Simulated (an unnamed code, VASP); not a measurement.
# ZnInGaO4: VASP beside the unnamed code, part 3 of 3

Aim: how closely do two programs agree when they are given the same cell, functional and k mesh? Of the first pair: The structure shown is frame 165 of the unnamed code's trajectory.

VASP 6.6.1 and the unnamed code.

So far. Step 6 (VASP: single point, PBE, pair 2): The run ends at a pressure of 0.30 GPa, with forces up to 3.7 eV/Å.

## Step 9: VASP: single point, PBE, pair 3

Level of this step: PBE; plane waves and PAW (In_d, Ga_d, Zn, O) (VASP).

The same cell, functional, mesh and smearing now go to VASP, with its own data sets.

Contents of INCAR:

```
SYSTEM = ZnInGaO4
PREC = Accurate
ENCUT = 520
EDIFF = 1E-06
NELM = 120
ISMEAR = -1
SIGMA = 0.1
LREAL = .FALSE.
ALGO = Normal
GGA = PE
NBANDS = 144
LORBIT = 11
LWAVE = .FALSE.
LCHARG = .FALSE.
ISIF = 2
LASPH = .TRUE.
GGA_COMPAT = .FALSE.
EFERMI = MIDGAP
```

Contents of POSCAR:

```
ZnInGaO4
1.0
    7.1105308875      0.0000000000      0.0000000000
    0.0000000000      7.1105308875      0.0000000000
    0.0000000000      0.0000000000      7.1105308875
In Ga Zn O
4 4 4 16
Direct
    0.2142703582      0.9566538853      0.1876034323
    0.6896513182      0.9066906680      0.2055424585
    0.4073747862      0.3461239447      0.1462437920
    0.1190666370      0.3046020099      0.7589215328
    0.5688880428      0.1566016684      0.4899774792
    0.6421561304      0.5829789738      0.7193405220
    0.9123290497      0.5962928883      0.9958841329
    0.3926244108      0.6365708935      0.4208895295
    0.9364877399      0.3417841844      0.3098799562
    0.4101569976      0.9423680322      0.7921359145
    0.0632086576      0.8434824481      0.7176964816
    0.8040976251      0.1415001395      0.8672470590
    0.1881706350      0.6182946210      0.5844812526
    0.3516662876      0.1614653154      0.3574427902
    0.3658094105      0.7297079616      0.1852985411
    0.9078437464      0.1267324500      0.4446493588
    0.1863749727      0.0458166915      0.6977155385
    0.8674180729      0.6855918464      0.7534492269
    0.8189700730      0.3873484334      0.7872987388
    0.4826795712      0.2595361766      0.6999432361
    0.6280661839      0.5746203855      0.0239485793
    0.6017241283      0.0881756946      0.0384313076
    0.5695363770      0.4657136088      0.3912869579
    0.0876950150      0.3279240379      0.0777172631
    0.3253241072      0.5280427101      0.7329646647
    0.9513205282      0.6640678558      0.2466114191
    0.9336274752      0.9498498926      0.0186569754
    0.5457025729      0.8115469986      0.5894447357
```

Contents of KPOINTS:

```
Automatic mesh
0
Gamma
1 1 1
0 0 0
```

PAW data sets: In_d, Ga_d, Zn and O (PBE family, release 64).

Launch:

```bash
mpirun -np 4 vasp_gam
```

Output:

```text
[... set-up lines as in an earlier step ...]
 entering main loop
       N       E                     dE             d eps       ncg     rms          rms(c)
DAV:   1     0.526534732450E+04    0.52653E+04   -0.11399E+05   320   0.309E+03
DAV:   2     0.142657109287E+04   -0.38388E+04   -0.36142E+04   288   0.976E+02
DAV:   3     0.816875664727E+02   -0.13449E+04   -0.12818E+04   328   0.376E+02
DAV:   4    -0.141971671223E+03   -0.22366E+03   -0.21665E+03   352   0.160E+02
[...]
DAV:  22    -0.129215441788E+03    0.70580E-05   -0.14263E-05   440   0.512E-02    0.208E-02
DAV:  23    -0.129215441677E+03    0.11094E-06   -0.13507E-05   360   0.200E-02    0.127E-02
DAV:  24    -0.129215441659E+03    0.18168E-07   -0.23820E-06   184   0.982E-03
   1 F= -.12921544E+03 E0= -.12921433E+03  d E =-.222293E-02
```

Parts of OUTCAR (step 9):

```text
  Total       14.4998051     29.0727904     17.6571951     -0.7336301     -9.1354652     -4.6957936
  in kB       64.6199572    129.5660495     78.6912089     -3.2695023    -40.7131934    -20.9273146
  external PRESSURE =      90.9590719 kB  Pullay stress =       0.0000000 kB

 POSITION                                       TOTAL-FORCE (eV/Angst)
 -----------------------------------------------------------------------------------
      1.52358      6.80232      1.33396        -4.054890      1.318349     -0.191054
      4.90379      6.44705      1.46152         3.317828     -4.966092      2.910476
      2.89665      2.46112      1.03987         1.672700      2.105056     -2.448576
      0.84663      2.16588      5.39634         0.312355      2.175332     -0.352993
      4.04510      1.11352      3.48400         2.071696      1.169241      1.073199
      4.56607      4.14529      5.11489        -2.038249     -1.606032      0.712407
      6.48714      4.23996      7.08126        -1.545104     -0.428543      1.409455
      2.79177      4.52636      2.99275        -0.131238      1.555584      1.204914
      6.65893      2.43027      2.20341        -0.044983      1.956348     -0.215843
      2.91643      6.70074      5.63251         1.889705      1.086887      0.365487
      0.44945      5.99761      5.10320        -2.802567     -2.311208     -0.379762
      5.71756      1.00614      6.16659        -0.908179     -0.547260      0.413628
      1.33799      4.39640      4.15597         0.294162     -0.253306     -0.345975
      2.50053      1.14810      2.54161        -1.653670     -1.472814     -1.033443
[...]
-----------------------------------------------------------------------------------
    total drift:                                0.000210     -0.001690     -0.000231

  FREE ENERGIE OF THE ION-ELECTRON SYSTEM (eV)
  ---------------------------------------------------
  free  energy   TOTEN  =      -129.2154416590 eV

  energy  without entropy=     -129.2132187250  energy(sigma->0) =     -129.21433019

[... 2 parts as in an earlier step ...]

[... 1 further part left out ...]
[key lines of the parts left out:]
E-fermi :   4.6099
```

The run ends at a pressure of 9.10 GPa, with forces up to 6.6 eV/Å.

## Step 10: Differences

Forces on 10 of the 28 atoms, those with the largest forces and the largest differences (eV/Å; atoms numbered as in POSCAR):

| atom | unnamed code x, y, z | VASP x, y, z |
| --- | --- | --- |
| In1 | -3.992, 1.276, -0.173 | -4.055, 1.318, -0.191 |
| In2 | 3.330, -4.913, 2.834 | 3.318, -4.966, 2.910 |
| In3 | 1.653, 2.067, -2.367 | 1.673, 2.105, -2.449 |
| Zn11 | -2.819, -2.275, -0.361 | -2.803, -2.311, -0.380 |
| O13 | 0.427, -0.321, -0.221 | 0.294, -0.253, -0.346 |
| O16 | -2.232, -0.511, 0.185 | -2.257, -0.664, 0.297 |
| O18 | 2.042, 3.133, 0.064 | 1.930, 3.072, 0.028 |
| O19 | 2.025, -2.671, 0.147 | 2.081, -2.588, 0.101 |
| O22 | -3.934, 3.047, -2.325 | -4.063, 3.068, -2.288 |
| O25 | -1.184, 1.245, 0.518 | -1.019, 1.178, 0.673 |

The forces differ by 65 meV/Å r.m.s., which is 4.0 % of the r.m.s. force of 1.624 eV/Å (both taken over all components).

## Step 11: Outcome

```
r.m.s. force difference (single point, PBE, pair 1) : 3.8 % of the r.m.s. force
r.m.s. force difference (single point, PBE, pair 2) : 4.3 % of the r.m.s. force
r.m.s. force difference (single point, PBE, pair 3) : 4.0 % of the r.m.s. force
```

The r.m.s. force difference is 4.3 % of the r.m.s. force (single point, PBE, pair 2), beyond the 3 % picked in this series as the mark of a large difference. What causes the difference of the single point, PBE, pair 1 pair stays open here; the unnamed code's own log doubts the convergence of this run. What causes the difference of the single point, PBE, pair 2 pair stays open here; the unnamed code's own log doubts the convergence of this run. What causes the difference of the single point, PBE, pair 3 pair stays open here; the unnamed code's own log doubts the convergence of this run. 6 further pairs of this series are not shown here. Such differences can come from data sets, numerical settings and the points named under the comparisons, not from the functional's error against experiment.

[Lines on the potential files, build, host, timing and source positions are cut from VASP's logs without a mark.]

[Logs are printed without paths, hosts, clocks, repeated set-up lines and the standing remarks that a program may print on its own settings, such as how far it seeks lower states.]

[Hosts, paths, dates, database ids (printed as entryN), source tags and the programs' standing remarks are cut or masked in the printed files.]

[VASP runs that did not converge can be left out without a line of their own.]
